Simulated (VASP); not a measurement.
# H3Cl in VASP: notebook

Runs on H3Cl. Level: PBE+D3(BJ). Tasks: single point, molecular dynamics.

Everything below comes from runs of VASP 6.6.1. Logs are shortened: lines on timing, memory, paths and dates and some standing lists are left out, and cuts for length are marked.

## (1) The cell of the first run

The cell holds an amorphous packing of atoms, 12 atoms: a = 6.811 Å, b = 6.811 Å, c = 6.811 Å, α = 90.00°, β = 90.00°, γ = 90.00°.

## (2) Single point, PBE+D3(BJ)

Input file INCAR:

```
SYSTEM = H3Cl
  ALGO = Normal
  EDIFF = 1E-6
  ENCUT = 400
  GGA = PE
  GGA_COMPAT = .FALSE.
  ISIF = 2
  ISMEAR = -1
  IVDW = 12
  LASPH = .TRUE.
  LCHARG = .FALSE.
  LREAL = .FALSE.
  LWAVE = .FALSE.
  NBANDS = 27
  NELM = 120
  PREC = Accurate
  SIGMA = 0.02
```

Input file KPOINTS:

```
k-points
0
G
  1 1 1
  0 0 0
```

Input file POSCAR:

```
H3Cl
1.0
    6.8105660000      0.0000000000      0.0000000000
    0.0000000000      6.8105660000      0.0000000000
    0.0000000000      0.0000000000      6.8105660000
Cl H
3 9
Direct
    0.3111488825      0.3881615713      0.1702354841
    0.3437012430      0.9290270442      0.6215929777
   -0.0833851401      0.3937705031      0.7931939871
    0.2008790459      0.4089527948      0.0188677417
    0.3267423001      1.0178155531      0.4554247033
    0.0857197478      0.4005393972      0.6988405956
    0.4161915471      0.4077047341      0.6977393656
    0.3943431427      0.3166403497      0.6437350435
    0.9468669711      0.9426235646      0.7570295920
    0.9141971460      0.8412223008      0.7997279521
    0.3016783040      0.9341954839      0.1849185516
    0.3646539803      0.8580344130      0.1221924874
```

Potentials or basis: VASP PAW PBE potentials, release 64 (Cl, H).

Run with:

```console
$ cat potpaw_PBE.64/Cl/POTCAR potpaw_PBE.64/H/POTCAR > POTCAR
$ mpirun -np 1 vasp_gam > vasp.out
```

OUTCAR:

```text
SYSTEM = H3Cl
   EDIFF = 1E-6
   ENCUT = 400
   GGA = PE
   ISIF = 2
   ISMEAR = -1
   IVDW = 12
   LASPH = .TRUE.
   LREAL = .FALSE.
   NELM = 120
   PREC = Accurate
 IVDW          = 12

 ion  position               nearest neighbor table
   1  0.311  0.388  0.170-   4 1.28
   2  0.344  0.929  0.622-   5 1.29
   3  0.917  0.394  0.793-   6 1.32
   4  0.201  0.409  0.019-   1 1.28
   5  0.327  0.018  0.455-   2 1.29
   6  0.086  0.401  0.699-   3 1.32
   7  0.416  0.408  0.698-   8 0.74
   8  0.394  0.317  0.644-   7 0.74
   9  0.947  0.943  0.757-  10 0.78
  10  0.914  0.841  0.800-   9 0.78
  11  0.302  0.934  0.185-  12 0.80
  12  0.365  0.858  0.122-  11 0.80

  LATTYP: Found a simple cubic cell.
 ALAT       =     6.8105660000

  Lattice vectors:

 A1 = (   6.8105660000,   0.0000000000,   0.0000000000)
 A2 = (   0.0000000000,   6.8105660000,   0.0000000000)
 A3 = (   0.0000000000,   0.0000000000,   6.8105660000)

Analysis of symmetry for initial positions (statically):
=====================================================================
 Subroutine PRICEL returns:
 Original cell was already a primitive cell.

 Routine SETGRP: Setting up the symmetry group for a
 simple cubic supercell.

 Subroutine GETGRP returns: Found  1 space group operations
 (whereof  1 operations were pure point group operations)
 out of a pool of 48 trial point group operations.

The static configuration has the point symmetry C_1 .

Analysis of symmetry for dynamics (positions and initial velocities):
=====================================================================
 Subroutine PRICEL returns:
 Original cell was already a primitive cell.

 Routine SETGRP: Setting up the symmetry group for a
 simple cubic supercell.

 Subroutine GETGRP returns: Found  1 space group operations
 (whereof  1 operations were pure point group operations)
 out of a pool of 48 trial point group operations.

The dynamic configuration has the point symmetry C_1 .

 Subroutine INISYM returns: Found  1 space group operations
 (whereof  1 operations are pure point group operations),
 and found     1 'primitive' translations

[... 97 lines left out ...]
   ISYM   =      2    0-nonsym 1-usesym 2-fastsym
   POTIM  = 0.5000    time-step for ionic-motion
   TEBEG  =    0.0;   TEEND  =   0.0 temperature during run
   PSTRESS=    0.0 pullay stress
   NELECT =      30.0000    total number of electrons
   NUPDOWN=      -1.0000    fix difference up-down
   EMIN   =  10.00;   EMAX   =-10.00  energy-range for DOS
   EFERMI =   0.00;   METHOD = LEGACY
   ISMEAR =    -1;   SIGMA  =   0.02  broadening in eV -4-tet -1-fermi 0-gaus
   EFERMI_NEDOS =   21; number of points for ismear=-14 and -15
   IALGO  =     38    algorithm
   IMIX   =      4    mixing-type and parameters
     AMIX     =   0.40;   BMIX     =  1.00
     AMIX_MAG =   1.60;   BMIX_MAG =  1.00
  volume/ion in A,a.u.               =      26.32       177.65
  Fermi-wavevector in a.u.,A,eV,Ry     =   0.746905  1.411446  7.590243  0.557867
  Thomas-Fermi vector in A             =   1.842836
   LORBIT       =      0    0 simple, 1 ext, 2 COOP (PROOUT), +10 PAW based schemes
   GGA     = PE    functional components
   LHFCALC =     F    Hartree Fock is set to
   AEXX    =    0.0000 exact exchange contribution
   IVDW    =    12    specifies the selected vdW correction
   LEPSILON=     F    determine dielectric tensor
   LRPA    =     F    only Hartree local field effects (RPA)
 non-spin polarized calculation
  energy-cutoff  :      400.00
  volume of cell :      315.90
 maximum number of plane-waves:      2872
 NGX is ok and might be reduce to    48
   NGX = 23   NGY = 23   NGZ = 23

 number of electron      29.9999996 magnetization

 Free energy of the ion-electron system (eV)
  ---------------------------------------------------
  ext. energy  EPLUGINS =         0.00000000
  ---------------------------------------------------
  free energy    TOTEN  =       -38.99133767 eV

  energy without entropy =      -38.99133767  energy(sigma->0) =      -38.99133767

 E-fermi :  -5.3355     XC(G=0):  -4.7514

 val. band max:       -5.8537608778   @ k =   0.0000   0.0000   0.0000
 cond. band min:       0.7748486104   @ k =   0.0000   0.0000   0.0000
 fundamental gap:      6.6286094882
 Fermi energy:        -5.3354581714

 k-point     1 :       0.0000    0.0000    0.0000
  band No.  band energies     occupation
      1     -19.3245      2.00000
      2     -19.1092      2.00000
      3     -19.0740      2.00000
      4      -9.9311      2.00000
      5      -9.8081      2.00000
      6      -9.5915      2.00000
[... 19 lines left out ...]
     26       4.4879      0.00000
     27       4.7644      0.00000

------------------------ aborting loop because EDIFF is reached ----------------------------------------

 Edisp (eV)   -0.34295

 E8    (eV) :    -0.0875

  FORCE on cell =-STRESS in cart. coord.  units (eV):
  Direction    XX          YY          ZZ          XY          YZ          ZX
  --------------------------------------------------------------------------------------
  -------------------------------------------------------------------------------------
  Total      -1.95388    -2.76466    -1.23985     0.34298     0.33897     0.96362
  in kB      -9.90966   -14.02177    -6.28825     1.73951     1.71918     4.88729
  external pressure =      -10.07 kB  Pullay stress =        0.00 kB

 VOLUME and BASIS-vectors are now :
 -----------------------------------------------------------------------------
  energy-cutoff  :      400.00
  volume of cell :      315.90
      direct lattice vectors                 reciprocal lattice vectors
     6.810566000  0.000000000  0.000000000     0.146830675  0.000000000  0.000000000
     0.000000000  6.810566000  0.000000000     0.000000000  0.146830675  0.000000000
     0.000000000  0.000000000  6.810566000     0.000000000  0.000000000  0.146830675

 POSITION                                       TOTAL-FORCE (eV/Angst)
 -----------------------------------------------------------------------------------
      2.11910      2.64360      1.15940         0.385515      0.020540      0.354827
      2.34080      6.32720      4.23340         0.133722     -0.097782      0.270875
      6.24267      2.68180      5.40210         0.679064      0.022089     -0.366094
      1.36810      2.78520      0.12850        -0.363795     -0.040934     -0.203451
      2.22530      0.12133      3.10170         0.022691     -0.059065     -0.174630
      0.58380      2.72790      4.75950        -0.631601     -0.020364      0.225593
      2.83450      2.77670      4.75200         0.142255      0.812521      0.365467
      2.68570      2.15650      4.38420        -0.187969     -0.636274     -0.339407
      6.44870      6.41980      5.15580        -0.281431     -0.613240      0.319633
      6.22620      5.72920      5.44660         0.139184      0.602547     -0.297430
      2.05460      6.36240      1.25940         0.559244     -0.643054     -0.726389
      2.48350      5.84370      0.83220        -0.596878      0.653017      0.571005
 -----------------------------------------------------------------------------------
    total drift:                               -0.000222     -0.000067      0.002470

  FREE ENERGIE OF THE ION-ELECTRON SYSTEM (eV)
  ---------------------------------------------------
  free  energy   TOTEN  =       -39.3342924561 eV

  energy  without entropy=      -39.3342924561  energy(sigma->0) =      -39.33429246
```

OSZICAR:

```text
N       E                     dE             d eps       ncg     rms          rms(c)
DAV:   1     0.194809692753E+03    0.19481E+03   -0.10718E+04    54   0.716E+02
DAV:   2    -0.114736721772E+02   -0.20628E+03   -0.19781E+03    73   0.166E+02
DAV:   3    -0.404948677368E+02   -0.29021E+02   -0.28858E+02    76   0.670E+01
DAV:   4    -0.410924004481E+02   -0.59753E+00   -0.59637E+00    68   0.116E+01
DAV:   5    -0.411029875388E+02   -0.10587E-01   -0.10586E-01    68   0.166E+00    0.150E+01
DAV:   6    -0.396422589293E+02    0.14607E+01   -0.78422E-01    60   0.382E+00    0.861E+00
DAV:   7    -0.389726699560E+02    0.66959E+00   -0.13215E+00    65   0.542E+00    0.157E+00
DAV:   8    -0.389899897776E+02   -0.17320E-01   -0.22101E-01    68   0.207E+00    0.139E+00
DAV:   9    -0.389907941213E+02   -0.80434E-03   -0.32852E-03    65   0.288E-01    0.906E-01
DAV:  10    -0.389914829786E+02   -0.68886E-03   -0.43090E-03    60   0.365E-01    0.233E-01
DAV:  11    -0.389914495417E+02    0.33437E-04   -0.11786E-03    60   0.175E-01    0.214E-01
DAV:  12    -0.389914138803E+02    0.35661E-04   -0.96344E-05    68   0.496E-02    0.108E-01
DAV:  13    -0.389913562862E+02    0.57594E-04   -0.89491E-05    54   0.469E-02    0.218E-02
DAV:  14    -0.389913379201E+02    0.18366E-04   -0.14351E-05    60   0.244E-02    0.199E-02
DAV:  15    -0.389913376698E+02    0.25026E-06   -0.55452E-06    54   0.166E-02
   1 F= -.39334292E+02 E0= -.39334292E+02  d E =-.756473E-11
```

Wall time 20 s (1 thread of Intel Xeon 8259CL, shared host); peak memory 0.3 GiB.

What came out:

```
Free energy                : -39.3343 eV
Pressure                   : -1.0 GPa
Largest force              : 1.120 eV/Å
Band gap on the k mesh     : 6.63 eV
Dispersion energy per atom : -0.029 eV
```

Forces on the atoms (eV/Å):
```
Cl   0.386  0.021  0.355
Cl   0.134 -0.098  0.271
Cl   0.679  0.022 -0.366
H   -0.364 -0.041 -0.203
H    0.023 -0.059 -0.175
H   -0.632 -0.020  0.226
H    0.142  0.813  0.365
H   -0.188 -0.636 -0.339
H   -0.281 -0.613  0.320
H    0.139  0.603 -0.297
H    0.559 -0.643 -0.726
H   -0.597  0.653  0.571
```

Caveat: the k points lie up to 0.92 Å⁻¹ apart.

## (3) Single point, PBE+D3(BJ)

Input file INCAR:

```
  PREC = Accurate
  ENCUT = 400
  EDIFF = 1E-6
  ISMEAR = -1
  SIGMA = 0.02
  LREAL = F
  LASPH = T
  NELM = 120
  ALGO = Normal
  ISIF = 2
  LWAVE = F
  LCHARG = F
  GGA = PE
  IVDW = 12
  NBANDS = 27
  GGA_COMPAT = F
```

Input file KPOINTS:

```
Automatic mesh
0
Gamma
  1 1 1
```

Input file POSCAR:

```
H3Cl
1.0
    6.8105660000      0.0000000000      0.0000000000
    0.0000000000      6.8105660000      0.0000000000
    0.0000000000      0.0000000000      6.8105660000
Cl H
3 9
Direct
    0.3065383993      0.3640960237      0.1737300542
    0.3317932753      0.9277055681      0.5993628136
   -0.0747368134      0.3913918461      0.7888331161
    0.2106873349      0.3108111719      0.0183538343
    0.3577969878      0.9597587043      0.4149288033
   -0.0389394949      0.4959059203      0.6245736404
    0.3907457912      0.5346398523      0.6409599437
    0.3618641975      0.4256327595      0.6492118276
    0.8928185998      0.9834424922      0.7367816419
    0.8238815981      0.9016871725      0.7290289823
    0.3282252899      0.9328299586      0.0623883536
    0.3110901502      0.8135594017      0.0662793665
```

Potentials or basis: VASP PAW PBE potentials, release 64 (Cl, H).

Run with:

```console
$ cat potpaw_PBE.64/Cl/POTCAR potpaw_PBE.64/H/POTCAR > POTCAR
$ mpirun -np 1 vasp_gam > vasp.out
```

Run time: 20 s. Hardware: 1 thread of Intel Xeon 8259CL, shared host; peak memory 0.3 GiB.

Results (log left out):

```
Free energy                : -39.3452 eV
Pressure                   : -1.3 GPa
Largest force              : 1.550 eV/Å
Band gap on the k mesh     : 6.17 eV
Dispersion energy per atom : -0.028 eV
```

Forces on the atoms (eV/Å):
```
Cl   0.034 -0.051 -0.030
Cl   0.038  0.033  0.312
Cl   0.083  0.851 -1.293
H    0.017  0.139 -0.048
H   -0.008  0.041 -0.266
H   -0.176 -0.785  1.266
H   -0.106 -0.356  0.020
H    0.120  0.211 -0.033
H    0.593  0.659  0.018
H   -0.601 -0.749 -0.051
H   -0.203 -1.387  0.090
H    0.209  1.394  0.013
```

Stress tensor (GPa, compression positive):
```
-0.43 -0.03  0.13
-0.03 -2.08  0.46
 0.13  0.46 -1.51
```

Levels at points of the mesh, in eV from the valence-band top:
```tsv
k point	band 13	band 14	band 15	band 16	band 17	band 18
(0.00, 0.00, 0.00)	-0.12	-0.07	0.00	6.17	7.43	7.75
```

Caveat: the k points lie up to 0.92 Å⁻¹ apart.

## (4) Single point, PBE+D3(BJ)

Input file INCAR:

```
SYSTEM = H3Cl
ALGO = Normal ; EDIFF = 1E-6
ENCUT = 400 ; GGA = PE
GGA_COMPAT = .FALSE. ; ISIF = 2
ISMEAR = -1 ; IVDW = 12
LASPH = .TRUE. ; LCHARG = .FALSE.
LREAL = .FALSE. ; LWAVE = .FALSE.
NBANDS = 27 ; NELM = 120
PREC = Accurate ; SIGMA = 0.02
```

Input file KPOINTS:

```
k-points
0
G
  1 1 1
  0 0 0
```

Input file POSCAR:

```
H3Cl
1.0
    6.8105660000      0.0000000000      0.0000000000
    0.0000000000      6.8105660000      0.0000000000
    0.0000000000      0.0000000000      6.8105660000
Cl H
3 9
Direct
    0.3166697159      0.3344655936      0.1923188176
    0.3132632442      0.9343276315      0.6065721997
   -0.0825335222      0.3969420456      0.7704792818
    0.2584219872      0.4631479968      0.0516990805
    0.3053931200      0.9899324080      0.4263081806
   -0.1786635648      0.5604380018      0.7466339802
    0.3717899511      0.4256180764      0.5713622040
    0.4167788698      0.3271681091      0.6179222109
    0.9254590588      0.8919229327      0.6574637115
    0.8532036838      0.9696257257      0.6753917369
    0.2636785254      0.8727321635      0.0575723075
    0.2848221425      0.9038309004      0.1616018404
```

Run with:

```console
$ cat potpaw_PBE.64/Cl/POTCAR potpaw_PBE.64/H/POTCAR > POTCAR
$ mpirun -np 1 vasp_gam > vasp.out
```

Run time: 32 s. Hardware: 1 thread of Intel Xeon 8259CL, shared host; peak memory 0.3 GiB.

The run converged. Its results:

```yaml
Free_energy: -39.1603 eV
Pressure: -1.1 GPa
Largest_force: 1.866 eV/Å
Band_gap_on_the_k_mesh: 6.23 eV
Dispersion_energy_per_atom: -0.028 eV
```

Forces in eV/Å, atoms in the order of the input:
```
Cl  -0.427  1.257 -1.311
Cl   0.243 -0.222  0.340
Cl  -0.161  0.300 -0.089
H    0.396 -1.146  1.039
H   -0.050  0.043 -0.210
H    0.160 -0.255  0.013
H    0.448 -0.903  0.572
H   -0.451  1.027 -0.293
H    0.524 -0.602 -0.123
H   -0.717  0.576  0.164
H   -0.004 -0.041 -0.149
H    0.038 -0.032  0.047
```

Stress tensor (GPa, compression positive):
```
-0.57  0.31 -0.32
 0.31 -1.77  0.71
-0.32  0.71 -1.10
```

Levels at points of the mesh, in eV from the valence-band top:
| k point | band 11 | band 12 | band 13 | band 14 | band 15 | band 16 | band 17 | band 18 | band 19 | band 20 |
| --- | --- | --- | --- | --- | --- | --- | --- | --- | --- | --- |
| (0.00, 0.00, 0.00) | -0.41 | -0.25 | -0.14 | -0.10 | 0.00 | 6.23 | 7.03 | 7.53 | 7.95 | 8.59 |

Caveat: the k points lie up to 0.92 Å⁻¹ apart.

## (5) Molecular dynamics, PBE+D3(BJ)

Input file INCAR:

```
SYSTEM = H3Cl
PREC = Normal ; ENCUT = 350
EDIFF = 1E-5 ; ISMEAR = -1
SIGMA = 0.02 ; LREAL = .False.
LASPH = .True. ; NELM = 120
ALGO = Normal ; ISIF = 2
LWAVE = .False. ; LCHARG = .False.
GGA = PE ; IVDW = 12
NBANDS = 27 ; IBRION = 0
NSW = 40 ; POTIM = 0.5
TEBEG = 350.0 ; TEEND = 350.0
ISYM = 0 ; NELMIN = 4
RANDOM_SEED = 178819 0 0 ; MDALGO = 3
LANGEVIN_GAMMA = 20 20 ; GGA_COMPAT = .False.
MAXMIX = 40
```

Input file KPOINTS:

```
Automatic mesh
0
Gamma
  1 1 1
  0 0 0
```

Input file POSCAR:

```
H3Cl
1.0
    6.8105660000      0.0000000000      0.0000000000
    0.0000000000      6.8105660000      0.0000000000
    0.0000000000      0.0000000000      6.8105660000
Cl H
3 9
Direct
    0.3109008700      0.4030694900      0.1668226200
    0.3551160100      0.9109456600      0.6289431000
   -0.0783860800      0.3998561600      0.7912873000
    0.1401297100      0.4062291100      0.0807535500
    0.3302671000      0.9257704000      0.4399367900
    0.0923863200      0.3911732000      0.7027896000
    0.3914241900      0.4205312000      0.7528286500
    0.3893636900      0.3908166800      0.6435997600
    0.8970784500      0.8666228300      0.7130891400
    0.8137242800      0.9243308000      0.6685679900
    0.3125106600      0.9536989900      0.0920541100
    0.3592052100      0.8575480800      0.1306921800
```

Run with:

```console
$ cat potpaw_PBE.64/Cl/POTCAR potpaw_PBE.64/H/POTCAR > POTCAR
$ mpirun -np 1 vasp_gam > vasp.out
```

Wall time 3.3 min (1 thread of Intel Xeon 8259CL, shared host); peak memory 0.2 GiB.

The run converged. Its results:

```yaml
Dispersion_energy_per_atom: -0.028 eV
```

The path:
```tsv
step	potential energy change (eV)	largest force (eV/Å)	pressure (GPa)	volume (Å³)	temperature (K)
1	0.0000	0.3605	-1.46	315.90	351
2	0.0056	0.6618	-1.23	315.90	367
3	0.0274	1.1542	-1.02	315.90	378
4	0.0542	1.5112	-0.84	315.90	369
5	0.0679	1.5551	-0.76	315.90	374
6	0.0585	1.2885	-0.76	315.90	394
7	0.0406	1.0656	-0.86	315.90	424
8	0.0270	1.0233	-1.03	315.90	457
9	0.0340	0.9963	-1.20	315.90	465
10	0.0622	0.9451	-1.36	315.90	445
11	0.0984	1.2540	-1.49	315.90	414
12	0.1321	1.4741	-1.60	315.90	389
13	0.1549	1.5979	-1.71	315.90	375
14	0.1562	1.6001	-1.79	315.90	371
15	0.1408	1.4599	-1.84	315.90	387
16	0.1106	1.1805	-1.84	315.90	422
17	0.0824	0.8033	-1.74	315.90	452
18	0.0788	0.8889	-1.58	315.90	466
19	0.1117	1.2330	-1.38	315.90	455
20	0.1674	2.0802	-1.19	315.90	410
21	0.2099	2.5552	-1.06	315.90	360
22	0.2161	2.5958	-1.01	315.90	325
23	0.1812	2.1166	-1.07	315.90	326
24	0.1330	1.2611	-1.17	315.90	360
25	0.1072	0.5370	-1.25	315.90	366
26	0.1104	0.4274	-1.32	315.90	360
27	0.1396	1.0374	-1.37	315.90	348
28	0.1808	1.4578	-1.37	315.90	323
29	0.2145	1.6575	-1.36	315.90	310
30	0.2285	1.6956	-1.32	315.90	317
31	0.2230	1.5922	-1.26	315.90	332
32	0.2044	1.3677	-1.18	315.90	343
33	0.1779	0.9543	-1.10	315.90	359
34	0.1583	0.9084	-1.04	315.90	370
35	0.1574	0.7821	-0.96	315.90	364
36	0.1800	1.4760	-0.89	315.90	348
37	0.2114	2.1590	-0.84	315.90	338
38	0.2286	2.3061	-0.82	315.90	345
39	0.2262	1.9455	-0.87	315.90	360
40	0.2096	1.1594	-1.01	315.90	368
```

Caveat: the k points lie up to 0.92 Å⁻¹ apart.
